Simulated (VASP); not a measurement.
All values below come from PW91 GGA, VASP's PBE PAW potentials (set 64) (plane waves; VASP).

Input for VASP

File POSCAR:
```
HgSe
1
    0.0000000000     3.1357500451     3.1357500451
    3.1357500451    -0.0000000000     3.1357500451
    3.1357500451     3.1357500451    -0.0000000000
Hg Se
1 1
Direct
  0.0000000000   1.0000000000   0.0000000000
  0.2500000000   0.2500000000   0.2500000000
```

### INCAR
```
# general
SYSTEM  = HgSe
PREC    = Accurate
ENCUT   = 520
LREAL   = .False.   # projection in real space or not
LASPH   = .True.   # aspherical one-centre terms

# electronic loop
EDIFF   = 1E-6
NELM    = 100   # most electronic steps
ALGO    = Normal   # blocked Davidson
LMAXMIX = 6   # l cut-off of mixed one-centre charges

# smearing
ISMEAR  = 1   # Methfessel-Paxton
SIGMA   = 0.1   # width (eV)

# functional
GGA     = 91

# ions
IBRION  = 2   # conjugate gradients
NSW     = 60   # most ionic steps
ISIF    = 3
EDIFFG  = -0.01   # ionic stop

# output
LWAVE   = .False.
LCHARG  = .False.
```

### KPOINTS
```
Automatic mesh
0
Gamma
9 9 9
0 0 0
```

POTCAR, in this order: Hg Se (PBE.64 set). Program: vasp_std.

Unless said otherwise, spin-orbit coupling is left out, though it shifts the bands of the heavy elements here.

Problem. What does the run give for the energy per atom (σ→0), band gap (on the k-mesh)?

Solution. 
- energy per atom (σ→0): -2.076 eV/atom
- band gap (on the k-mesh): none (metal, semimetal or under 0.01 eV)

File OSZICAR:
```
...
DAV:   7    -0.415237520081E+01    0.66649E-02   -0.13595E-01   960   0.303E+00    0.260E+00
DAV:   8    -0.415130957316E+01    0.10656E-02   -0.15403E-02   980   0.177E+00    0.209E-01
DAV:   9    -0.415101722465E+01    0.29235E-03   -0.24904E-03  1055   0.772E-01    0.673E-02
DAV:  10    -0.415102946270E+01   -0.12238E-04   -0.21203E-04   960   0.189E-01    0.361E-02
DAV:  11    -0.415103982020E+01   -0.10357E-04   -0.28603E-05   980   0.563E-02    0.127E-02
DAV:  12    -0.415104289688E+01   -0.30767E-05   -0.61707E-06   945   0.203E-02    0.610E-03
DAV:  13    -0.415104320553E+01   -0.30865E-06   -0.32002E-07   703   0.535E-03
   1 F= -.41510432E+01 E0= -.41511373E+01  d E =-.415104E+01
```

The compound is HgSe in the zinc blende structure. It was relaxed first, which changed the volume by +10 %. The start is the result of an earlier pass.
